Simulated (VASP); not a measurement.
The cell holds one PbTe (rock salt) (100) slab, with vacuum along c, ions free to move until forces fall under 0.03 eV/Å, no reconstruction beyond this cell, dipole correction on. Ionisation potential and electron affinity count from the cell's own band edges, surface states included.

Input:

```xyz
8
Lattice="4.6441 0.0000 0.0000 0.0000 4.6441 0.0000 0.0000 0.0000 28.3857" Properties=species:S:1:pos:R:3 pbc="T T T"
Te     0.0000     2.3221    12.5467
Te     2.3221     4.6441     9.2204
Te     0.0000     2.3221    19.1653
Te     2.3221     0.0000    15.8390
Pb     0.0000     2.3221     9.4747
Pb     2.3221     0.0000    12.3382
Pb     0.0000     2.3221    16.0475
Pb     2.3221     0.0000    18.9110
```

Level of theory: PBE GGA, VASP's PBE PAW potentials (set 64) (plane waves; VASP). Run with 400 eV cut-off, 5×5×1 Γ-centred mesh, Gaussian smearing of 0.050 eV, potentials Te Pb_d.

```yaml
surface_energy: 0.14 J/m^2
ionisation_potential: 4.71 eV
electron_affinity: 3.45 eV
```

The cell is a thin slab with vacuum, built from PbTe (rock salt): (100) face.
